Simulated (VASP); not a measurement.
# Gd2SeO2 (P-3m1) in VASP: single point with r2SCAN+U

Aim: the single point of Gd2SeO2 with r2SCAN+U.

Program: VASP 6.6.1. These are calculated values, not measurements. Logs are shortened: lines on timing, memory, paths and dates and some standing lists are left out, and cuts for length are marked.

## Step 1: The cell of the first run

It takes space group P-3m1 (No. 164, trigonal). The conventional cell has a = 3.923 Å, b = 3.923 Å, c = 6.681 Å, α = 90.00°, β = 90.00°, γ = 120.00°. Gd (site symmetry 3m) has 4 O at 2.34 Å and 3 Se at 2.94 Å within 3.1 Å. O (site symmetry 3m) has 4 Gd at 2.34 Å and 3 O at 2.85 Å within 3.1 Å. Se (site symmetry -3m) has 6 Gd at 2.94 Å and 6 O at 3.35 Å and 6 Se at 3.92 Å within 4.0 Å.

## Step 2: Single point, r2SCAN+U, collinear spin, ferromagnetic start

Contents of POSCAR:

```
Gd2SeO2
1.0
    3.9227249000      0.0000000000      0.0000000000
   -1.9613624500      3.3971794100      0.0000000000
    0.0000000000      0.0000000000      6.6813493900
Gd O Se
2 2 1
Direct
    0.3333333333      0.6666666667      0.2800000000
    0.6666666667      0.3333333333      0.7200000000
    0.3333333333      0.6666666667      0.6300000000
    0.6666666667      0.3333333333      0.3700000000
    0.0000000000      0.0000000000      0.0000000000
```

Contents of INCAR.step1:

```
SYSTEM = Gd2SeO2
PREC     = Accurate       ! precision mode
ENCUT    = 520            ! plane-wave cutoff, eV
ISMEAR   = 0              ! smearing method
SIGMA    = 0.05           ! smearing width, eV
LREAL    = .FALSE.        ! projectors in reciprocal space
LASPH    = .TRUE.         ! aspherical terms in the spheres
NELM     = 150            ! most SCF steps
ISPIN    = 2              ! spin polarisation
MAGMOM   = 7 7 0 0 0      ! initial moments
LMAXMIX  = 6              ! l up to which the mixer works
LDAU     = .TRUE.         ! DFT+U
LDAUTYPE = 2            
LDAUL    = 3 -1 -1        ! shell
LDAUU    = 1 0 0          ! U, eV
LDAUJ    = 0 0 0        
NBANDS   = 39             ! bands
GGA      = PE             ! functional
ALGO     = Normal         ! electronic algorithm
EDIFF    = 1E-4           ! SCF threshold, eV
LWAVE    = .TRUE.         ! write WAVECAR
LCHARG   = .FALSE.        ! write CHGCAR
```

Contents of INCAR.step2:

```
SYSTEM = Gd2SeO2
PREC     = Accurate       ! precision mode
ENCUT    = 520            ! plane-wave cutoff, eV
EDIFF    = 1E-7           ! SCF threshold, eV
ISMEAR   = 0              ! smearing method
SIGMA    = 0.05           ! smearing width, eV
LREAL    = .FALSE.        ! projectors in reciprocal space
LASPH    = .TRUE.         ! aspherical terms in the spheres
NELM     = 150            ! most SCF steps
ALGO     = Normal         ! electronic algorithm
ISIF     = 2              ! what is computed and relaxed
LWAVE    = .FALSE.        ! write WAVECAR
LCHARG   = .FALSE.        ! write CHGCAR
ISPIN    = 2              ! spin polarisation
MAGMOM   = 7 7 0 0 0      ! initial moments
LORBIT   = 11             ! projections on sites
LMAXMIX  = 6              ! l up to which the mixer works
LDAU     = .TRUE.         ! DFT+U
LDAUTYPE = 2            
LDAUL    = 3 -1 -1        ! shell
LDAUU    = 1 0 0          ! U, eV
LDAUJ    = 0 0 0        
LDAUPRINT= 1            
METAGGA  = R2SCAN         ! meta-GGA
LMIXTAU  = .TRUE.       
NBANDS   = 39             ! bands
ISTART   = 1
```

Contents of KPOINTS:

```
Automatic mesh
0
G
  6 6 3
  0 0 0
```

Potentials or basis: VASP PAW PBE potentials, release 64 (Gd, O, Se).

The run is started by

```sh
cat potpaw_PBE.64/Gd/POTCAR potpaw_PBE.64/O/POTCAR potpaw_PBE.64/Se/POTCAR > POTCAR
cp INCAR.step1 INCAR
mpirun -np 1 vasp_std > vasp.out
cp INCAR.step2 INCAR
mpirun -np 1 vasp_std > vasp.out
```

OUTCAR:

```text
SYSTEM = Gd2SeO2
   PREC = Accurate
   ENCUT = 520
   EDIFF = 1E-7
   ISMEAR = 0
   LREAL = .FALSE.
   LASPH = .TRUE.
   NELM = 150
   ISIF = 2
   ISPIN = 2
   LORBIT = 11
   METAGGA = R2SCAN
   ISTART = 1

 ion  position               nearest neighbor table
   1  0.333  0.667  0.280-   3 2.34   4 2.34   4 2.34   4 2.34   5 2.94   5 2.94   5 2.94
   2  0.667  0.333  0.720-   4 2.34   3 2.34   3 2.34   3 2.34   5 2.94   5 2.94   5 2.94
   3  0.333  0.667  0.630-   1 2.34   2 2.34   2 2.34   2 2.34
   4  0.667  0.333  0.370-   2 2.34   1 2.34   1 2.34   1 2.34
   5  0.000  0.000  0.000-   1 2.94   2 2.94   2 2.94   1 2.94   2 2.94   1 2.94

  LATTYP: Found a hexagonal cell.
 ALAT       =     3.9227249000
 C/A-ratio  =     1.7032418944

  Lattice vectors:

 A1 = (   3.9227249000,   0.0000000000,   0.0000000000)
 A2 = (  -1.9613624500,   3.3971794100,   0.0000000000)
 A3 = (   0.0000000000,   0.0000000000,   6.6813493900)

Analysis of symmetry for initial positions (statically):
=====================================================================
 Subroutine PRICEL returns:
 Original cell was already a primitive cell.

 Routine SETGRP: Setting up the symmetry group for a
 hexagonal supercell.

 Subroutine GETGRP returns: Found 12 space group operations
 (whereof 12 operations were pure point group operations)
 out of a pool of 24 trial point group operations.

The static configuration has the point symmetry D_3d.

Analysis of symmetry for dynamics (positions and initial velocities):
=====================================================================
 Subroutine PRICEL returns:
 Original cell was already a primitive cell.

 Routine SETGRP: Setting up the symmetry group for a
 hexagonal supercell.

 Subroutine GETGRP returns: Found 12 space group operations
 (whereof 12 operations were pure point group operations)
 out of a pool of 24 trial point group operations.

The dynamic configuration has the point symmetry D_3d.

Analysis of structural, dynamic, and magnetic symmetry:
=====================================================================
 Subroutine PRICEL returns:
 Original cell was already a primitive cell.

 Routine SETGRP: Setting up the symmetry group for a
 hexagonal supercell.

 Subroutine GETGRP returns: Found 12 space group operations
 (whereof 12 operations were pure point group operations)
 out of a pool of 24 trial point group operations.

The overall configuration has the point symmetry D_3d.

 Subroutine INISYM returns: Found 12 space group operations
 (whereof 12 operations are pure point group operations),
[... 185 lines left out ...]
 -0.0000  0.9913 -0.0000 -0.0000 -0.0003 -0.0000  0.0000
 -0.0000 -0.0000  0.9917 -0.0000 -0.0000 -0.0003 -0.0000
  0.0013 -0.0000 -0.0000  0.9928 -0.0000 -0.0000  0.0000
 -0.0000 -0.0003 -0.0000 -0.0000  0.9917 -0.0000 -0.0000
 -0.0000 -0.0000 -0.0003 -0.0000 -0.0000  0.9913 -0.0000
  0.0000  0.0000 -0.0000  0.0000 -0.0000 -0.0000  0.9917

spin component  2

  0.0136 -0.0000 -0.0000  0.0061 -0.0000 -0.0000  0.0000
 -0.0000  0.0086 -0.0000  0.0000 -0.0010  0.0000  0.0000
 -0.0000 -0.0000  0.0085 -0.0000 -0.0000 -0.0010 -0.0000
  0.0061  0.0000 -0.0000  0.0139  0.0000 -0.0000  0.0000
 -0.0000 -0.0010 -0.0000  0.0000  0.0085 -0.0000 -0.0000
 -0.0000  0.0000 -0.0010 -0.0000 -0.0000  0.0086 -0.0000
  0.0000  0.0000 -0.0000  0.0000 -0.0000 -0.0000  0.0065

 occupancies and eigenvectors

  o =  0.0065  v =  0.0000  0.0000  0.0000  0.0000  0.0000  0.0000  0.0000  0.0000 -0.0000 -0.0000 -0.0000 -0.0000 -0.0000 -1.0000      0.0000  0.0000  0.0000  0.0000  0.0000  0.0000  0.0000  0.0000  0.0000  0.0000  0.0000  0.0000  0.0000  0.0000
  o =  0.0076  v =  0.0000  0.0000  0.0000  0.0000  0.0000  0.0000  0.0000 -0.0000 -0.0000  0.7279  0.0000 -0.0000  0.6857  0.0000      0.0000  0.0000  0.0000  0.0000  0.0000  0.0000  0.0000  0.0000  0.0000  0.0000  0.0000  0.0000  0.0000  0.0000
  o =  0.0076  v =  0.0000  0.0000  0.0000  0.0000  0.0000  0.0000  0.0000 -0.0000  0.6857  0.0000  0.0000  0.7279  0.0000 -0.0000      0.0000  0.0000  0.0000  0.0000  0.0000  0.0000  0.0000  0.0000  0.0000  0.0000  0.0000  0.0000  0.0000  0.0000
  o =  0.0076  v =  0.0000  0.0000  0.0000  0.0000  0.0000  0.0000  0.0000  0.7149 -0.0000  0.0000 -0.6992 -0.0000  0.0000  0.0000      0.0000  0.0000  0.0000  0.0000  0.0000  0.0000  0.0000  0.0000  0.0000  0.0000  0.0000  0.0000  0.0000  0.0000
  o =  0.0096  v =  0.0000  0.0000  0.0000  0.0000  0.0000  0.0000  0.0000  0.0000 -0.0000 -0.6857 -0.0000  0.0000  0.7279 -0.0000      0.0000  0.0000  0.0000  0.0000  0.0000  0.0000  0.0000  0.0000  0.0000  0.0000  0.0000  0.0000  0.0000  0.0000
  o =  0.0096  v =  0.0000  0.0000  0.0000  0.0000  0.0000  0.0000  0.0000  0.0000  0.7279 -0.0000 -0.0000 -0.6857  0.0000  0.0000      0.0000  0.0000  0.0000  0.0000  0.0000  0.0000  0.0000  0.0000  0.0000  0.0000  0.0000  0.0000  0.0000  0.0000
  o =  0.0199  v =  0.0000  0.0000  0.0000  0.0000  0.0000  0.0000  0.0000 -0.6992  0.0000  0.0000 -0.7149  0.0000  0.0000 -0.0000      0.0000  0.0000  0.0000  0.0000  0.0000  0.0000  0.0000  0.0000  0.0000  0.0000  0.0000  0.0000  0.0000  0.0000
  o =  0.9909  v =  0.8181  0.0000 -0.0000 -0.5751  0.0000 -0.0000 -0.0000  0.0000  0.0000  0.0000  0.0000  0.0000  0.0000  0.0000      0.0000  0.0000  0.0000  0.0000  0.0000  0.0000  0.0000  0.0000  0.0000  0.0000  0.0000  0.0000  0.0000  0.0000
  o =  0.9911  v = -0.0000  0.0000 -0.4769  0.0000  0.0000 -0.8789  0.0000  0.0000  0.0000  0.0000  0.0000  0.0000  0.0000  0.0000      0.0000  0.0000  0.0000  0.0000  0.0000  0.0000  0.0000  0.0000  0.0000  0.0000  0.0000  0.0000  0.0000  0.0000
  o =  0.9911  v =  0.0000  0.8789  0.0000  0.0000  0.4769  0.0000  0.0000  0.0000  0.0000  0.0000  0.0000  0.0000  0.0000  0.0000      0.0000  0.0000  0.0000  0.0000  0.0000  0.0000  0.0000  0.0000  0.0000  0.0000  0.0000  0.0000  0.0000  0.0000
  o =  0.9917  v =  0.0000 -0.0000  0.0000 -0.0000  0.0000 -0.0000  1.0000  0.0000  0.0000  0.0000  0.0000  0.0000  0.0000  0.0000      0.0000  0.0000  0.0000  0.0000  0.0000  0.0000  0.0000  0.0000  0.0000  0.0000  0.0000  0.0000  0.0000  0.0000
  o =  0.9919  v = -0.0000 -0.0000  0.8789  0.0000  0.0000 -0.4769 -0.0000  0.0000  0.0000  0.0000  0.0000  0.0000  0.0000  0.0000      0.0000  0.0000  0.0000  0.0000  0.0000  0.0000  0.0000  0.0000  0.0000  0.0000  0.0000  0.0000  0.0000  0.0000
  o =  0.9919  v = -0.0000  0.4769  0.0000  0.0000 -0.8789 -0.0000  0.0000  0.0000  0.0000  0.0000  0.0000  0.0000  0.0000  0.0000      0.0000  0.0000  0.0000  0.0000  0.0000  0.0000  0.0000  0.0000  0.0000  0.0000  0.0000  0.0000  0.0000  0.0000
  o =  0.9937  v = -0.5751 -0.0000  0.0000 -0.8181  0.0000  0.0000 -0.0000  0.0000  0.0000  0.0000  0.0000  0.0000  0.0000  0.0000      0.0000  0.0000  0.0000  0.0000  0.0000  0.0000  0.0000  0.0000  0.0000  0.0000  0.0000  0.0000  0.0000  0.0000

 number of electron      53.9999969 magnetization      13.9999987

 Free energy of the ion-electron system (eV)
  ---------------------------------------------------
  ext. energy  EPLUGINS =         0.00000000
  ---------------------------------------------------
  free energy    TOTEN  =      -124.95558957 eV

  energy without entropy =     -124.95558957  energy(sigma->0) =     -124.95558957

 E-fermi :   3.0454     XC(G=0): -11.2501

 val. band max:        2.7082907409   @ k =   0.0000   0.0000   0.3333
 cond. band min:       5.6366780233   @ k =   0.3333   0.3333   0.0000
 fundamental gap:      2.9283872824
 Fermi energy:         3.0453500978

 spin component 1

 k-point     1 :       0.0000    0.0000    0.0000
  band No.  band energies     occupation
      1     -42.4312      1.00000
      2     -42.4001      1.00000
      3     -19.7043      1.00000
      4     -19.0411      1.00000
      5     -19.0410      1.00000
      6     -18.9884      1.00000
[... 703 lines left out ...]
     38       8.4040      0.00000
     39       9.2443      0.00000
 Fermi energy:         3.0453500978

 spin component 2

 k-point     1 :       0.0000    0.0000    0.0000
  band No.  band energies     occupation
      1     -38.7171      1.00000
      2     -38.6697      1.00000
      3     -17.7780      1.00000
      4     -16.5234      1.00000
      5     -16.5234      1.00000
      6     -16.4715      1.00000
[... 703 lines left out ...]
     38       9.3950      0.00000
     39      10.2367      0.00000

------------------------ aborting loop because EDIFF is reached ----------------------------------------

  FORCE on cell =-STRESS in cart. coord.  units (eV):
  Direction    XX          YY          ZZ          XY          YZ          ZX
  --------------------------------------------------------------------------------------
  -------------------------------------------------------------------------------------
  Total       -0.3671934     -0.3671934      1.5997938     -0.0000000      0.0000000      0.0000000
  in kB       -6.6074665     -6.6074665     28.7875081     -0.0000000      0.0000000      0.0000000
  external PRESSURE =       5.1908584 kB  Pullay stress =       0.0000000 kB

 VOLUME and BASIS-vectors are now :
 -----------------------------------------------------------------------------
  energy-cutoff  :      520.00
  volume of cell :       89.04
      direct lattice vectors                 reciprocal lattice vectors
     3.922724900  0.000000000  0.000000000     0.254924836  0.147180923  0.000000000
    -1.961362450  3.397179410  0.000000000     0.000000000  0.294361845  0.000000000
     0.000000000  0.000000000  6.681349390     0.000000000  0.000000000  0.149670365

 POSITION                                       TOTAL-FORCE (eV/Angst)
 -----------------------------------------------------------------------------------
     -0.00000      2.26479      1.87078        -0.000000     -0.000000      1.217530
      1.96136      1.13239      4.81057         0.000000      0.000000     -1.217530
     -0.00000      2.26479      4.20925         0.000000     -0.000000     -0.058763
      1.96136      1.13239      2.47210         0.000000      0.000000      0.058763
      0.00000      0.00000      0.00000         0.000000      0.000000     -0.000000
 -----------------------------------------------------------------------------------
    total drift:                               -0.000000      0.000000     -0.000000

  FREE ENERGIE OF THE ION-ELECTRON SYSTEM (eV)
  ---------------------------------------------------
  free  energy   TOTEN  =      -124.9555895703 eV

  energy  without entropy=     -124.9555895703  energy(sigma->0) =     -124.95558957

 total charge

# of ion       s       p       d       f       tot
--------------------------------------------------
    1        2.030   5.677   0.449   7.003  15.159
    2        2.030   5.677   0.449   7.003  15.159
    3        1.563   3.487   0.000   0.000   5.051
    4        1.563   3.487   0.000   0.000   5.051
    5        1.429   2.618   0.012   0.000   4.059
--------------------------------------------------
tot          8.617  20.946   0.910  14.005  44.477

 magnetization (x)

# of ion       s       p       d       f       tot
--------------------------------------------------
    1       -0.013  -0.137   0.047   6.870   6.767
    2       -0.013  -0.137   0.047   6.870   6.767
    3       -0.003  -0.031   0.000   0.000  -0.034
    4       -0.003  -0.031   0.000   0.000  -0.034
    5       -0.003  -0.026   0.001   0.000  -0.028
--------------------------------------------------
tot         -0.035  -0.363   0.096  13.739  13.437
```

Run time: 11 min. Hardware: 1 thread of AMD EPYC 7R13 (Zen 3), shared host; peak memory 0.3 GiB.

What came out:

* Free energy: -124.9556 eV
* Pressure: 0.5 GPa
* Largest force: 1.218 eV/Å
* Band gap on the k mesh: 2.93 eV (least direct gap 3.04 eV)
* Net moment: 14.00 μB per cell
* Site moments: Gd +6.77; O -0.03; Se -0.03 μB
* Valence electrons inside the program's atomic spheres: Gd 15.16; O 5.05; Se 4.06

Forces in eV/Å, atoms in the order of the input:
```
Gd   0.000  0.000  1.218
Gd   0.000  0.000 -1.218
O    0.000  0.000 -0.059
O    0.000  0.000  0.059
Se   0.000  0.000  0.000
```

Stress tensor (GPa, compression positive):
```
-0.66  0.00  0.00
 0.00 -0.66  0.00
 0.00  0.00  2.88
```

Eigenvalues of the final occupation matrices:
```
    site  spin  trace                         eigenvalues
site 1 f     1   6.94  0.99 0.99 0.99 0.99 0.99 0.99 0.99
site 1 f     2   0.07  0.01 0.01 0.01 0.01 0.01 0.01 0.02
site 2 f     1   6.94  0.99 0.99 0.99 0.99 0.99 0.99 0.99
site 2 f     2   0.07  0.01 0.01 0.01 0.01 0.01 0.01 0.02
```

Caveat: the PAW data sets were made with another functional, which shifts forces and pressure a little; spin-orbit coupling is left out, which moves the levels of the heavy elements; an odd mesh through Γ misses points on the zone boundary, where band edges can lie. The state reached can hang on the start; a lower one may exist.
